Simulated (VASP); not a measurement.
The cell holds one PtAl₂ (fluorite) (111) slab, with vacuum along c, ions free to move until forces fall under 0.03 eV/Å, no reconstruction beyond this cell, dipole correction on.

Data:

```yaml
crystal:
  lattice:
    - [4.20246, 0.00000, 0.00000]
    - [-2.10123, 3.63944, 0.00000]
    - [0.00000, 0.00000, 25.37809]
  atoms:
    - { symbol: Al, position: [0.66667, 0.33333, 0.34275] }
    - { symbol: Al, position: [0.33333, 0.66667, 0.46669] }
    - { symbol: Al, position: [0.00000, 0.00000, 0.39811] }
    - { symbol: Al, position: [0.00000, 0.00000, 0.60189] }
    - { symbol: Al, position: [0.66667, 0.33333, 0.53331] }
    - { symbol: Al, position: [0.33333, 0.66667, 0.65725] }
    - { symbol: Pt, position: [0.33333, 0.66667, 0.36661] }
    - { symbol: Pt, position: [0.00000, 0.00000, 0.50000] }
    - { symbol: Pt, position: [0.66667, 0.33333, 0.63339] }
```

All values below come from PBE GGA, VASP's PBE PAW potentials (set 64) (plane waves; VASP). Run with 400 eV cut-off, 8×8×1 Γ-centred mesh, first-order Methfessel-Paxton smearing of 0.10 eV, potentials Al Pt.

Slab and bulk use different k-meshes, so the surface energy is good to a few per cent at best. Unless said otherwise, spin-orbit coupling is left out, though it shifts the bands of the heavy elements here.

| Item | Result |
|---|---|
| surface energy | 1.14 J/m² |
| work function | 4.23 eV |
| band gap (on the k-mesh) | none (metal, semimetal or under 0.01 eV) |

The cell is a thin slab with vacuum, built from PtAl2 (fluorite): (111) face.
